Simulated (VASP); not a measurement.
# CdGeAs2: convergence with the speed settings and number of MPI ranks, part 2 of 4

Aim: find what the speed settings and number of MPI ranks change for CdGeAs2, and what they cost. The series runs use PBE. The start is a computed cell from the Materials Project.

VASP 6.6.1; PBE; plane waves and PAW (Cd, Ge_d, As).

Still holding for the runs below: Spin-orbit coupling is off here; it would split degenerate levels, and it lifts a valence top of As and Ge p states by about 0.1 eV.

So far. Step 4 (Speed settings: KPAR = 1, NCORE = 8): Against the first of the series the energy stays within 0.01 meV an atom and the pressure within 0.01 GPa, after 15 cycles in 63 s.

### Step 5. Speed settings: KPAR = 2, NCORE = 1

Input file INCAR:

```
SYSTEM = CdGeAs2
PREC = Accurate
ENCUT = 410
EDIFF = 1E-06
NELM = 100
ISMEAR = -1
SIGMA = 0.05
LREAL = .FALSE.
ALGO = Normal
GGA = PE
NBANDS = 44
LORBIT = 11
LWAVE = .FALSE.
LCHARG = .FALSE.
KPAR = 2
NCORE = 1
ISIF = 2
```

Input file POSCAR:

```
CdGeAs2
1.0
   -2.9888745628      2.9888745628      5.6642966801
    2.9888745628     -2.9888745628      5.6642966801
    2.9888745628      2.9888745628     -5.6642966801
Cd Ge As
2 2 4
Direct
    0.2500000000      0.7500000000      0.5000000000
    0.5000000000      0.5000000000      0.0000000000
    0.0000000000      0.0000000000      0.0000000000
    0.7500000000      0.2500000000      0.5000000000
    0.8750000000      0.3462175700      0.9712175700
    0.6537824300      0.6250000000      0.5287824300
    0.3750000000      0.9037824300      0.0287824300
    0.0962175700      0.1250000000      0.4712175700
```

Input file KPOINTS:

```
Automatic mesh
0
Gamma
6 6 6
0 0 0
```

PAW data sets: Cd, Ge_d and As (PBE family, release 64).

Command:

```bash
$ mpirun -np 8 vasp_std
```

Log:

```text
[banner, memory and clock lines left out]
running    8 mpi-ranks, on    1 nodes
[...]
[... a notice as in an earlier step ...]

 LDA part: xc-table for (Slater+PW92), standard interpolation
 POSCAR, INCAR and KPOINTS ok, starting setup
[...]
entering main loop
       N       E                     dE             d eps       ncg     rms          rms(c)
[... 1 cycle as in an earlier step ...]
DAV:   2     0.672928070820E+02   -0.56785E+03   -0.55080E+03  2672   0.728E+02
DAV:   3    -0.254326964589E+02   -0.92726E+02   -0.91478E+02  2992   0.167E+02
DAV:   4    -0.306618972148E+02   -0.52292E+01   -0.52098E+01  3148   0.465E+01
[... 2 cycles as in an earlier step ...]
DAV:   7    -0.298920545561E+02    0.77160E-01   -0.80466E-01  3184   0.360E+00    0.255E+00
DAV:   8    -0.298909478778E+02    0.11067E-02   -0.10113E-01  2968   0.253E+00    0.554E-01
DAV:   9    -0.298914923704E+02   -0.54449E-03   -0.15922E-02  3048   0.125E+00    0.135E-01
DAV:  10    -0.298912849586E+02    0.20741E-03   -0.27009E-03  2916   0.443E-01    0.552E-02
DAV:  11    -0.298915026282E+02   -0.21767E-03   -0.94004E-04  3212   0.151E-01    0.378E-02
DAV:  12    -0.298914652068E+02    0.37421E-04   -0.19934E-04  2656   0.111E-01    0.191E-02
DAV:  13    -0.298914747548E+02   -0.95480E-05   -0.19897E-05  2632   0.331E-02    0.113E-02
DAV:  14    -0.298914710972E+02    0.36576E-05   -0.15956E-05  2844   0.342E-02    0.830E-04
DAV:  15    -0.298914712447E+02   -0.14749E-06   -0.25670E-06  2468   0.697E-03
   1 F= -.29891471E+02 E0= -.29890898E+02  d E =-.114743E-02
```

Run time: 80 s. Hardware: 8 MPI ranks of AMD EPYC 7R43, shared host; peak memory 1.8 GiB; 11 min of CPU time.

From OUTCAR (step 5):

```text
  Total        2.7436702      2.7436702      2.5949679      0.0000000      0.0000000      0.0000000
  in kB       21.7180649     21.7180649     20.5409820      0.0000000      0.0000000      0.0000000
  external PRESSURE =      21.3257040 kB  Pullay stress =       0.0000000 kB

 POSITION                                       TOTAL-FORCE (eV/Angst)
 -----------------------------------------------------------------------------------
      2.98887     -0.00000      2.83215        -0.000000      0.000000      0.000000
      0.00000      0.00000      5.66430        -0.000000      0.000000     -0.000000
      0.00000      0.00000      0.00000        -0.000000      0.000000      0.000000
     -0.00000      2.98887      2.83215        -0.000000      0.000000      0.000000
      1.32238      4.48331      1.41607         0.130655      0.000000     -0.000000
      1.49444      1.66649      4.24822        -0.000000     -0.130655      0.000000
      1.66649     -1.49444      7.08037        -0.130655      0.000000      0.000000
      1.49444      1.32238     -1.41607        -0.000000      0.130655     -0.000000
 -----------------------------------------------------------------------------------
    total drift:                               -0.000006     -0.000006     -0.000001

  FREE ENERGIE OF THE ION-ELECTRON SYSTEM (eV)
  ---------------------------------------------------
  free  energy   TOTEN  =       -29.8914712447 eV

  energy  without entropy=      -29.8903238131  energy(sigma->0) =      -29.89089753

[... 2 parts as in an earlier step ...]

[... 1 further part left out ...]
[key lines of the parts left out:]
E-fermi :   3.0116
```

Against the first of the series the energy stays within 0.01 meV an atom and the pressure within 0.01 GPa, after 15 cycles in 80 s.

### Step 6. Speed settings: KPAR = 2, NCORE = 4

INCAR: that of step 5 with these lines changed.

```diff
@@ -15,3 +15,3 @@
 KPAR = 2
-NCORE = 1
+NCORE = 4
 ISIF = 2
```

POSCAR is that of step 5.

KPOINTS is that of step 5.

Command:

```bash
$ mpirun -np 8 vasp_std
```

Log:

```text
[banner, memory and clock lines left out]
running    8 mpi-ranks, on    1 nodes
[...]
LDA part: xc-table for (Slater+PW92), standard interpolation
 POSCAR, INCAR and KPOINTS ok, starting setup
[...]
entering main loop
       N       E                     dE             d eps       ncg     rms          rms(c)
DAV:   1     0.635143650285E+03    0.63514E+03   -0.29325E+04  3364   0.232E+03
DAV:   2     0.672928070826E+02   -0.56785E+03   -0.55080E+03  2672   0.728E+02
DAV:   3    -0.254326964590E+02   -0.92726E+02   -0.91478E+02  2992   0.167E+02
DAV:   4    -0.306618972147E+02   -0.52292E+01   -0.52098E+01  3148   0.465E+01
DAV:   5    -0.307706311128E+02   -0.10873E+00   -0.10865E+00  3076   0.680E+00    0.855E+00
DAV:   6    -0.299692148820E+02    0.80142E+00   -0.17380E+00  3036   0.104E+01    0.664E+00
[... 1 cycle as in an earlier step ...]
DAV:   8    -0.298909478779E+02    0.11067E-02   -0.10113E-01  2968   0.253E+00    0.554E-01
[... 1 cycle as in an earlier step ...]
DAV:  10    -0.298912849587E+02    0.20741E-03   -0.27009E-03  2916   0.443E-01    0.552E-02
[... 2 cycles as in an earlier step ...]
DAV:  13    -0.298914747549E+02   -0.95481E-05   -0.19897E-05  2632   0.331E-02    0.113E-02
DAV:  14    -0.298914710973E+02    0.36576E-05   -0.15956E-05  2844   0.342E-02    0.830E-04
DAV:  15    -0.298914712448E+02   -0.14749E-06   -0.25670E-06  2468   0.697E-03
   1 F= -.29891471E+02 E0= -.29890898E+02  d E =-.114743E-02
```

Elapsed: 56 s, on 8 MPI ranks; peak memory 1.6 GiB; 7.3 min of CPU time.

OUTCAR, selected parts (step 6):

```text
  Total        2.7436701      2.7436701      2.5949678      0.0000000     -0.0000000      0.0000000
  in kB       21.7180645     21.7180645     20.5409818      0.0000000     -0.0000000      0.0000000
  external PRESSURE =      21.3257036 kB  Pullay stress =       0.0000000 kB

 POSITION                                       TOTAL-FORCE (eV/Angst)
 -----------------------------------------------------------------------------------
      2.98887     -0.00000      2.83215         0.000000     -0.000000      0.000000
      0.00000      0.00000      5.66430        -0.000000      0.000000      0.000000
      0.00000      0.00000      0.00000         0.000000      0.000000      0.000000
     -0.00000      2.98887      2.83215         0.000000      0.000000      0.000000
      1.32238      4.48331      1.41607         0.130655      0.000000      0.000000
      1.49444      1.66649      4.24822         0.000000     -0.130655     -0.000000
      1.66649     -1.49444      7.08037        -0.130655      0.000000     -0.000000
      1.49444      1.32238     -1.41607         0.000000      0.130655      0.000000
 -----------------------------------------------------------------------------------
    total drift:                               -0.000006     -0.000006     -0.000001

  FREE ENERGIE OF THE ION-ELECTRON SYSTEM (eV)
  ---------------------------------------------------
  free  energy   TOTEN  =       -29.8914712448 eV

[... 3 parts as in an earlier step ...]

[... 1 further part left out ...]
[key lines of the parts left out:]
E-fermi :   3.0116
```

Against the first of the series the energy stays within 0.01 meV an atom and the pressure within 0.01 GPa, after 15 cycles in 56 s.

### Step 7. Speed settings: KPAR = 8, NCORE = 1

INCAR: that of step 6 with these lines changed.

```diff
@@ -14,4 +14,4 @@
 LCHARG = .FALSE.
-KPAR = 2
-NCORE = 4
+KPAR = 8
+NCORE = 1
 ISIF = 2
```

POSCAR is that of step 6.

KPOINTS is that of step 6.

Command:

```bash
$ mpirun -np 8 vasp_std
```

Log:

```text
[banner, memory and clock lines left out]
running    8 mpi-ranks, on    1 nodes
[...]
[... a notice as in an earlier step ...]

 LDA part: xc-table for (Slater+PW92), standard interpolation
 POSCAR, INCAR and KPOINTS ok, starting setup
[...]
entering main loop
       N       E                     dE             d eps       ncg     rms          rms(c)
[... 2 cycles as in an earlier step ...]
DAV:   3    -0.254326964583E+02   -0.92726E+02   -0.91478E+02  2992   0.167E+02
DAV:   4    -0.306618972141E+02   -0.52292E+01   -0.52098E+01  3148   0.465E+01
DAV:   5    -0.307706311122E+02   -0.10873E+00   -0.10865E+00  3076   0.680E+00    0.855E+00
DAV:   6    -0.299692148811E+02    0.80142E+00   -0.17380E+00  3036   0.104E+01    0.664E+00
[...]
DAV:  13    -0.298914747542E+02   -0.95482E-05   -0.19897E-05  2632   0.331E-02    0.113E-02
DAV:  14    -0.298914710965E+02    0.36577E-05   -0.15956E-05  2844   0.342E-02    0.830E-04
DAV:  15    -0.298914712440E+02   -0.14747E-06   -0.25670E-06  2468   0.697E-03
   1 F= -.29891471E+02 E0= -.29890898E+02  d E =-.114743E-02
```

It took 85 s on 8 MPI ranks; peak memory 3.3 GiB; 11 min of CPU time.

Parts of OUTCAR (step 7):

```text
  Total        2.7436702      2.7436702      2.5949678      0.0000000     -0.0000000      0.0000000
  in kB       21.7180650     21.7180650     20.5409816      0.0000000     -0.0000000      0.0000000
  external PRESSURE =      21.3257039 kB  Pullay stress =       0.0000000 kB

 POSITION                                       TOTAL-FORCE (eV/Angst)
 -----------------------------------------------------------------------------------
      2.98887     -0.00000      2.83215         0.000000     -0.000000      0.000000
      0.00000      0.00000      5.66430        -0.000000      0.000000     -0.000000
      0.00000      0.00000      0.00000         0.000000      0.000000     -0.000000
     -0.00000      2.98887      2.83215         0.000000      0.000000      0.000000
      1.32238      4.48331      1.41607         0.130655     -0.000000     -0.000000
      1.49444      1.66649      4.24822         0.000000     -0.130655      0.000000
      1.66649     -1.49444      7.08037        -0.130655      0.000000      0.000000
      1.49444      1.32238     -1.41607        -0.000000      0.130655     -0.000000
 -----------------------------------------------------------------------------------
    total drift:                               -0.000006     -0.000006     -0.000001

  FREE ENERGIE OF THE ION-ELECTRON SYSTEM (eV)
  ---------------------------------------------------
  free  energy   TOTEN  =       -29.8914712440 eV

  energy  without entropy=      -29.8903238123  energy(sigma->0) =      -29.89089753

[... 2 parts as in an earlier step ...]

[... 1 further part left out ...]
[key lines of the parts left out:]
E-fermi :   3.0116
```

Against the first of the series the energy stays within 0.01 meV an atom and the pressure within 0.01 GPa, after 15 cycles in 85 s.

### Step 8. Speed settings: LREAL = Auto

INCAR: that of step 7 with these lines changed.

```diff
@@ -7,3 +7,3 @@
 SIGMA = 0.05
-LREAL = .FALSE.
+LREAL = Auto
 ALGO = Normal
@@ -15,3 +15,2 @@
 KPAR = 8
-NCORE = 1
 ISIF = 2
```

POSCAR is that of step 7.

KPOINTS is that of step 7.

Command:

```bash
$ mpirun -np 8 vasp_std
```

Log:

```text
[banner, memory and clock lines left out]
running    8 mpi-ranks, on    1 nodes
[...]
[... a notice as in an earlier step ...]

|                                                                             |
|               ----> ADVICE to this user running VASP <----                  |
|                                                                             |
|     You have a (more or less) 'small supercell' and for smaller cells       |
|     it is recommended to use the reciprocal-space projection scheme!        |
|     The real-space optimization is not efficient for small cells and it     |
|     is also less accurate ...                                               |
|     Therefore, set LREAL=.FALSE. in the INCAR file.                         |
|                                                                             |

 LDA part: xc-table for (Slater+PW92), standard interpolation
 POSCAR, INCAR and KPOINTS ok, starting setup
[...]
entering main loop
       N       E                     dE             d eps       ncg     rms          rms(c)
DAV:   1     0.635127736365E+03    0.63513E+03   -0.29325E+04  3364   0.232E+03
DAV:   2     0.672876910105E+02   -0.56784E+03   -0.55078E+03  2672   0.728E+02
DAV:   3    -0.254416666112E+02   -0.92729E+02   -0.91477E+02  2988   0.167E+02
DAV:   4    -0.306659689152E+02   -0.52243E+01   -0.52047E+01  3156   0.465E+01
[...]
DAV:  13    -0.298956239843E+02   -0.96001E-05   -0.19991E-05  2632   0.332E-02    0.111E-02
DAV:  14    -0.298956203212E+02    0.36631E-05   -0.16011E-05  2852   0.343E-02    0.850E-04
DAV:  15    -0.298956204692E+02   -0.14798E-06   -0.25792E-06  2460   0.699E-03
   1 F= -.29895620E+02 E0= -.29895047E+02  d E =-.114736E-02
```

Elapsed: 1.9 min, on 8 MPI ranks; peak memory 3.1 GiB; 15 min of CPU time.

From OUTCAR (step 8):

```text
  Total        2.7455654      2.7455654      2.6149936      0.0000000      0.0000000      0.0000000
  in kB       21.7330671     21.7330671     20.6994999      0.0000000      0.0000000      0.0000000
  external PRESSURE =      21.3885447 kB  Pullay stress =       0.0000000 kB

 POSITION                                       TOTAL-FORCE (eV/Angst)
 -----------------------------------------------------------------------------------
      2.98887     -0.00000      2.83215        -0.000000     -0.000000     -0.000000
      0.00000      0.00000      5.66430        -0.000000     -0.000000      0.000000
      0.00000      0.00000      0.00000        -0.000000     -0.000000      0.000000
     -0.00000      2.98887      2.83215        -0.000000     -0.000000     -0.000000
      1.32238      4.48331      1.41607         0.129789     -0.000000      0.000000
      1.49444      1.66649      4.24822        -0.000000     -0.129789     -0.000000
      1.66649     -1.49444      7.08037        -0.129789     -0.000000     -0.000000
      1.49444      1.32238     -1.41607         0.000000      0.129789      0.000000
 -----------------------------------------------------------------------------------
    total drift:                               -0.000006     -0.000006     -0.000001

  FREE ENERGIE OF THE ION-ELECTRON SYSTEM (eV)
  ---------------------------------------------------
  free  energy   TOTEN  =       -29.8956204692 eV

  energy  without entropy=      -29.8944731103  energy(sigma->0) =      -29.89504679

[... 2 parts as in an earlier step ...]

[... 1 further part left out ...]
[key lines of the parts left out:]
E-fermi :   3.0116
```

Against the first of the series the energy moves by -0.52 meV an atom and the pressure by +0.01 GPa, after 15 cycles in 1.9 min.

### Step 9. Speed settings: NSIM = 1

INCAR: that of step 8 with these lines changed.

```diff
@@ -7,3 +7,3 @@
 SIGMA = 0.05
-LREAL = Auto
+LREAL = .FALSE.
 ALGO = Normal
@@ -16 +16,2 @@
 ISIF = 2
+NSIM = 1
```

POSCAR is that of step 8.

KPOINTS is that of step 8.

Command:

```bash
$ mpirun -np 8 vasp_std
```

Log:

```text
[... set-up lines as in an earlier step ...]
 entering main loop
       N       E                     dE             d eps       ncg     rms          rms(c)
DAV:   1     0.914189616796E+03    0.91419E+03   -0.24348E+04  3466   0.232E+03
DAV:   2     0.146899282671E+03   -0.76729E+03   -0.73159E+03  2700   0.716E+02
DAV:   3    -0.141364179403E+02   -0.16104E+03   -0.15190E+03  2812   0.219E+02
DAV:   4    -0.301560658539E+02   -0.16020E+02   -0.15612E+02  3066   0.766E+01
[...]
DAV:  13    -0.298914726386E+02   -0.81933E-05   -0.27848E-05  2522   0.436E-02    0.758E-03
DAV:  14    -0.298914712187E+02    0.14199E-05   -0.48435E-06  2636   0.196E-02    0.272E-03
DAV:  15    -0.298914713349E+02   -0.11618E-06   -0.36033E-06  2100   0.994E-03
   1 F= -.29891471E+02 E0= -.29890898E+02  d E =-.114742E-02
```

The job ended after 87 s (8 MPI ranks; peak memory 3.2 GiB).

OUTCAR, selected parts (step 9):

```text
  Total        2.7427086      2.7427086      2.5939766      0.0000000     -0.0000000      0.0000000
  in kB       21.7104536     21.7104536     20.5331352      0.0000000     -0.0000000      0.0000000
  external PRESSURE =      21.3180141 kB  Pullay stress =       0.0000000 kB

 POSITION                                       TOTAL-FORCE (eV/Angst)
 -----------------------------------------------------------------------------------
      2.98887     -0.00000      2.83215         0.000000     -0.000000     -0.000000
      0.00000      0.00000      5.66430         0.000000     -0.000000      0.000000
      0.00000      0.00000      0.00000        -0.000000     -0.000000      0.000000
     -0.00000      2.98887      2.83215        -0.000000     -0.000000      0.000000
      1.32238      4.48331      1.41607         0.130660     -0.000000      0.000000
      1.49444      1.66649      4.24822        -0.000000     -0.130660      0.000000
      1.66649     -1.49444      7.08037        -0.130660     -0.000000      0.000000
      1.49444      1.32238     -1.41607        -0.000000      0.130660      0.000000
 -----------------------------------------------------------------------------------
    total drift:                               -0.000006     -0.000006     -0.000001

  FREE ENERGIE OF THE ION-ELECTRON SYSTEM (eV)
  ---------------------------------------------------
  free  energy   TOTEN  =       -29.8914713349 eV

  energy  without entropy=      -29.8903239099  energy(sigma->0) =      -29.89089762

[... 2 parts as in an earlier step ...]

[... 1 further part left out ...]
[key lines of the parts left out:]
E-fermi :   3.0117
```

Against the first of the series the energy stays within 0.01 meV an atom and the pressure within 0.01 GPa, after 15 cycles in 87 s.

### Step 10. Speed settings: NSIM = 8

INCAR: that of step 9 with these lines changed.

```diff
@@ -16,2 +16,2 @@
 ISIF = 2
-NSIM = 1
+NSIM = 8
```

POSCAR is that of step 9.

KPOINTS is that of step 9.

Command:

```bash
$ mpirun -np 8 vasp_std
```

Log:

```text
[... set-up lines as in an earlier step ...]
 entering main loop
       N       E                     dE             d eps       ncg     rms          rms(c)
DAV:   1     0.522892522767E+03    0.52289E+03   -0.30556E+04  3032   0.232E+03
DAV:   2     0.317459254844E+02   -0.49115E+03   -0.48128E+03  2712   0.613E+02
DAV:   3    -0.286991946338E+02   -0.60445E+02   -0.60231E+02  3264   0.139E+02
DAV:   4    -0.307315894594E+02   -0.20324E+01   -0.20318E+01  2928   0.272E+01
[...]
DAV:  13    -0.298914723678E+02   -0.48430E-05   -0.12840E-05  3144   0.273E-02    0.654E-03
DAV:  14    -0.298914712359E+02    0.11319E-05   -0.47312E-06  3156   0.192E-02    0.699E-04
DAV:  15    -0.298914712745E+02   -0.38657E-07   -0.65875E-07  2016   0.407E-03
   1 F= -.29891471E+02 E0= -.29890898E+02  d E =-.114745E-02
```

Run time: 89 s. Hardware: 8 MPI ranks; peak memory 3.4 GiB.

OUTCAR, selected parts (step 10):

```text
  Total        2.7479299      2.7479299      2.5991494      0.0000000      0.0000000      0.0000000
  in kB       21.7517837     21.7517837     20.5740821      0.0000000      0.0000000      0.0000000
  external PRESSURE =      21.3592165 kB  Pullay stress =       0.0000000 kB

 POSITION                                       TOTAL-FORCE (eV/Angst)
 -----------------------------------------------------------------------------------
      2.98887     -0.00000      2.83215        -0.000000      0.000000      0.000000
      0.00000      0.00000      5.66430        -0.000000      0.000000     -0.000000
      0.00000      0.00000      0.00000        -0.000000      0.000000      0.000000
     -0.00000      2.98887      2.83215        -0.000000      0.000000      0.000000
      1.32238      4.48331      1.41607         0.130657      0.000000      0.000000
      1.49444      1.66649      4.24822        -0.000000     -0.130657      0.000000
      1.66649     -1.49444      7.08037        -0.130657      0.000000      0.000000
      1.49444      1.32238     -1.41607        -0.000000      0.130657      0.000000
 -----------------------------------------------------------------------------------
    total drift:                               -0.000006     -0.000006     -0.000001

  FREE ENERGIE OF THE ION-ELECTRON SYSTEM (eV)
  ---------------------------------------------------
  free  energy   TOTEN  =       -29.8914712745 eV

  energy  without entropy=      -29.8903238252  energy(sigma->0) =      -29.89089755

[... 2 parts as in an earlier step ...]

[... 1 further part left out ...]
[key lines of the parts left out:]
E-fermi :   3.0116
```

Against the first of the series the energy stays within 0.01 meV an atom and the pressure within 0.01 GPa, after 15 cycles in 89 s.

[end of part 2 of 4]

[Lines on the potential files, build, host, timing and source positions are cut from VASP's logs without a mark.]

[Logs are printed without paths, hosts, clocks, repeated set-up lines and the standing remarks that a program may print on its own settings, such as how far it seeks lower states.]

[Hosts, paths, dates, database ids (printed as entryN), source tags and the programs' standing remarks are cut or masked in the printed files.]

[A measured line is paired with the nearest computed mode of its activity, which favours agreement.]

[In band tables of VASP the shares of atoms and orbitals are scaled to a sum of 1 inside the atoms' spheres.]
